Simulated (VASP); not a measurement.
Level of theory: PBEsol GGA, VASP's PBE PAW potentials (set 64) (plane waves; VASP 6.6.1).

The input files of a VASP run:

**POSCAR**
```
NaI
1.0
  0.0000000000   2.6987190904   2.6987190904
  2.6987190904   0.0000000000   2.6987190904
  2.6987190904   2.6987190904   0.0000000000
Na I
1 1
Cart
  2.6987190904   2.6987190904   5.3974381808
  2.6987190904   2.6987190904   2.6987190904
```

### INCAR
```
! general
SYSTEM  = NaI
PREC    = Accurate
ENCUT   = 500
LREAL   = F
LASPH   = T

! electronic loop
EDIFF   = 1E-6
NELM    = 100
ALGO    = Normal
LMAXMIX = 4

! smearing
ISMEAR  = 0
SIGMA   = 0.05

! functional
GGA     = PS

! ions
IBRION  = 2
NSW     = 40
ISIF    = 3
EDIFFG  = -0.02
PSTRESS = 300

! output
LWAVE   = F
LCHARG  = F
```

KPOINTS:
```
Automatic mesh
0
Gamma
9 9 9
0 0 0
```

POTCAR, in this order: Na_pv I (PBE.64 set). Program: vasp_std.

The resulting files:

OSZICAR:
```
       N       E                     dE             d eps       ncg     rms          rms(c)
DAV:   1     0.826900359750E+02    0.82690E+02   -0.71890E+03   773   0.130E+03
DAV:   2     0.796112394506E+00   -0.81894E+02   -0.77070E+02   836   0.271E+02
DAV:   3    -0.411812150027E+01   -0.49142E+01   -0.48772E+01   948   0.652E+01
DAV:   4    -0.423057119205E+01   -0.11245E+00   -0.11237E+00   960   0.988E+00
DAV:   5    -0.423338898231E+01   -0.28178E-02   -0.28177E-02   945   0.157E+00    0.307E+00
DAV:   6    -0.417175452283E+01    0.61634E-01   -0.59750E-02  1063   0.275E+00    0.207E+00
DAV:   7    -0.415392755053E+01    0.17827E-01   -0.59003E-02  1073   0.245E+00    0.667E-01
DAV:   8    -0.415363422178E+01    0.29333E-03   -0.28823E-03   863   0.705E-01    0.439E-02
DAV:   9    -0.415362246162E+01    0.11760E-04   -0.10580E-04   982   0.199E-01    0.208E-02
DAV:  10    -0.415362261158E+01   -0.14997E-06   -0.81747E-06  1021   0.458E-02
   1 F= 0.32069858E+01 E0= 0.32069858E+01  d E =0.320699E+01
```

OUTCAR:
```
------------------------ aborting loop because EDIFF is reached ----------------------------------------
  FORCE on cell =-STRESS in cart. coord.  units (eV):
  Direction    XX          YY          ZZ          XY          YZ          ZX
  --------------------------------------------------------------------------------------
  Total        7.3683961      7.3683961      7.3683961      0.0000000      0.0000000      0.0000000
  in kB      300.3174070    300.3174070    300.3174070      0.0000000      0.0000000      0.0000000
  external PRESSURE =       0.3174070 kB  Pullay stress =     300.0000000 kB
  volume of cell :       39.31
      direct lattice vectors                 reciprocal lattice vectors
     0.000000000  2.698719090  2.698719090    -0.185273081  0.185273081  0.185273081
     2.698719090  0.000000000  2.698719090     0.185273081 -0.185273081  0.185273081
     2.698719090  2.698719090  0.000000000     0.185273081  0.185273081 -0.185273081
  FREE ENERGIE OF THE ION-ELECTRON SYSTEM (eV)
  ---------------------------------------------------
  free  energy   TOTEN  =        -4.1536226116 eV

  energy  without entropy=       -4.1536226116  energy(sigma->0) =       -4.15362261
  enthalpy is  TOTEN    =         3.2069857656 eV   P V=        7.3606083772

 reached required accuracy - stopping structural energy minimisation
```
(Selected blocks of OUTCAR.)

OUTCAR:
```
 val. band max:        6.1807515344   @ k =   0.0000   0.0000   0.0000

 cond. band min:       9.8457638441   @ k =   0.4444   0.4444   0.0000


 Fermi energy:         6.4058619146

 k-point     1 :       0.0000    0.0000    0.0000
  band No.  band energies     occupation
      1     -16.4722      2.00000
      2     -16.4722      2.00000
      3     -16.4722      2.00000
      4      -7.3677      2.00000
      5       6.1808      2.00000
      6       6.1808      2.00000
      7       6.1808      2.00000
      8      12.0813      0.00000
      9      13.4755      0.00000
     10      13.4755      0.00000
     11      13.4755      0.00000

 k-point     2 :       0.1111    0.0000    0.0000
  band No.  band energies     occupation
      1     -16.4820      2.00000
      2     -16.4723      2.00000
      3     -16.4723      2.00000
      4      -7.2368      2.00000
      5       5.3178      2.00000
      6       6.0528      2.00000
      7       6.0528      2.00000
      8      12.3830      0.00000
      9      13.4748      0.00000
     10      13.7394      0.00000
     11      13.7394      0.00000

 k-point     3 :       0.2222    0.0000    0.0000
  band No.  band energies     occupation
      1     -16.5062      2.00000
      2     -16.4725      2.00000
      3     -16.4725      2.00000
      4      -6.8766      2.00000
      5       3.6643      2.00000
      6       5.7587      2.00000
      7       5.7587      2.00000
      8      11.7611      0.00000
      9      14.0890      0.00000
     10      14.0890      0.00000
     11      15.1738      0.00000

 k-point     4 :       0.3333    0.0000    0.0000
  band No.  band energies     occupation
      1     -16.5331      2.00000
      2     -16.4728      2.00000
      3     -16.4728      2.00000
      4      -6.3986      2.00000
      5       2.1408      2.00000
      6       5.4638      2.00000
      7       5.4638      2.00000
      8      11.2509      0.00000
      9      13.9180      0.00000
...
```

Unless said otherwise, spin-orbit coupling is left out, though it shifts the bands of the heavy elements here.

The compound is NaI in the rock salt structure. It was relaxed first under an external pressure of 30 GPa.
